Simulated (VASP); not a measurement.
Consider the following.

```
AlTi
1.0
    2.79754     0.00000     0.00000
    0.00000     2.79754     0.00000
    0.00000     0.00000     4.02398
Ti Al
1 1
Direct
  0.00000   0.00000   0.00000
  0.50000   0.50000   0.50000
```

Computed with PBEsol GGA, VASP's PBE PAW potentials (set 64) (plane waves; VASP). Numerical set-up: 480 eV cut-off, 16×16×12 Γ-centred mesh, first-order Methfessel-Paxton smearing of 0.10 eV, potentials Ti_sv Al.

Each row applies one change to this cell, which was relaxed at other settings and keeps the small stress of the first row; at a fixed cut-off the stress holds a Pulay part, so it need not integrate to ΔE exactly. Stress is in GPa, positive when the cell is compressed.

| change | ΔE (meV/atom) | σxx | σyy | σzz | largest shear component, with its sign (GPa) | largest force (eV/Å) |
|---|---|---|---|---|---|---|
| none | 0.0 | 0.11 | 0.11 | 0.38 | 0.00 | 0.000 |
| uniaxial strain of +0.5 % along z | 0.0 | -0.33 | -0.33 | -0.52 | 0.00 | 0.000 |
| uniaxial strain of -0.5 % along z | 0.5 | 0.57 | 0.57 | 1.31 | 0.00 | 0.000 |
| uniaxial strain of +1.0 % along z | 0.4 | -0.77 | -0.77 | -1.39 | 0.00 | 0.000 |
| uniaxial strain of -1.0 % along z | 1.4 | 1.03 | 1.03 | 2.27 | 0.00 | 0.000 |
| uniaxial strain of +1.5 % along z | 1.3 | -1.19 | -1.19 | -2.26 | 0.00 | 0.000 |
| uniaxial strain of -1.5 % along z | [?] | [?] | [?] | [?] | [?] | [?] |
| uniaxial strain of +2.0 % along z | 2.6 | -1.59 | -1.59 | -3.14 | 0.00 | 0.000 |
| uniaxial strain of -2.0 % along z | 4.7 | 2.07 | 2.07 | 4.06 | 0.00 | 0.000 |
| uniaxial strain of +2.5 % along z | 4.3 | -1.96 | -1.96 | -4.03 | 0.00 | 0.000 |
| uniaxial strain of -2.5 % along z | [?] | [?] | [?] | [?] | [?] | [?] |
| uniaxial strain of +3.0 % along z | 6.5 | -2.33 | -2.33 | -4.89 | 0.00 | 0.000 |
| uniaxial strain of -3.0 % along z | 9.5 | 3.24 | 3.24 | 5.67 | 0.00 | 0.000 |

**Question.** Fill in the missing entries.

**Answer.** 
- uniaxial strain of -1.5 % along z, ΔE (meV/atom): 2.8
- uniaxial strain of -1.5 % along z, σxx: 1.53
- uniaxial strain of -1.5 % along z, σyy: 1.53
- uniaxial strain of -1.5 % along z, σzz: 3.19
- uniaxial strain of -1.5 % along z, largest shear component, with its sign (GPa): 0.00
- uniaxial strain of -1.5 % along z, largest force (eV/Å): 0.000
- uniaxial strain of -2.5 % along z, ΔE (meV/atom): 6.9
- uniaxial strain of -2.5 % along z, σxx: 2.65
- uniaxial strain of -2.5 % along z, σyy: 2.65
- uniaxial strain of -2.5 % along z, σzz: 4.88
- uniaxial strain of -2.5 % along z, largest shear component, with its sign (GPa): 0.00
- uniaxial strain of -2.5 % along z, largest force (eV/Å): 0.000

Failed runs are left out, and for metals the shear rows, which the mesh's noise covers.

The compound is TiAl in the L1_0 structure. The electron count is odd and the run is not spin-polarised, which forces a metal.
